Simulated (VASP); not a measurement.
Wanted: the native input for a VASP 6.6.1 run.

- Task: single point
- Functional: r2SCAN
- Potentials or basis: VASP PAW PBE potentials, release 64 (H)
- Cutoff: 550 eV
- k mesh: 1 × 1 × 1
- Occupations: fermi-dirac, width 0.01 eV
- Spin: no spin polarisation
- Dipole correction: no
- Further INCAR settings: ALGO = Normal; EDIFF = 1e-06; NBANDS = 8

H2, in a box:

```
CELL_PARAMETERS angstrom
9.00000 0.00000 0.00000
0.00000 9.20000 0.00000
0.00000 0.00000 9.80000
ATOMIC_POSITIONS crystal
H 0.50000 0.50000 0.46218
H 0.50000 0.50000 0.53782
```

These files were run (other wordings do the same):

POSCAR

```
H
1.0
    9.0000000000      0.0000000000      0.0000000000
    0.0000000000      9.2000000000      0.0000000000
    0.0000000000      0.0000000000      9.8000000000
H
2
Direct
    0.5000000000      0.5000000000      0.4621781756
    0.5000000000      0.5000000000      0.5378218244
```

INCAR.step1

```
PREC = Accurate
ENCUT = 550
ISMEAR = -1
SIGMA = 0.01
LREAL = F
LASPH = T
NELM = 120
NBANDS = 8
GGA = PE
ALGO = Normal
EDIFF = 1E-5
LWAVE = T
LCHARG = F
GGA_COMPAT = F
```

INCAR.step2

```
PREC = Accurate
ENCUT = 550
EDIFF = 1E-6
ISMEAR = -1
SIGMA = 0.01
LREAL = F
LASPH = T
NELM = 120
ALGO = Normal
ISIF = 2
LWAVE = F
LCHARG = F
METAGGA = R2SCAN
LMIXTAU = T
NBANDS = 8
ISTART = 1
GGA_COMPAT = F
```

KPOINTS

```
regular mesh
0
Gamma
  1 1 1
```

Potentials or basis: VASP PAW PBE potentials, release 64 (H).

Run with:

```console
$ cat potpaw_PBE.64/H/POTCAR > POTCAR
$ cp INCAR.step1 INCAR
$ mpirun -np 1 vasp_gam > vasp.out
$ cp INCAR.step2 INCAR
$ mpirun -np 1 vasp_gam > vasp.out
```

It took 100 s on 1 thread of Intel(R) Xeon(R) 6975P-C (Granite Rapids) (shared host), peak memory 0.86 GiB.
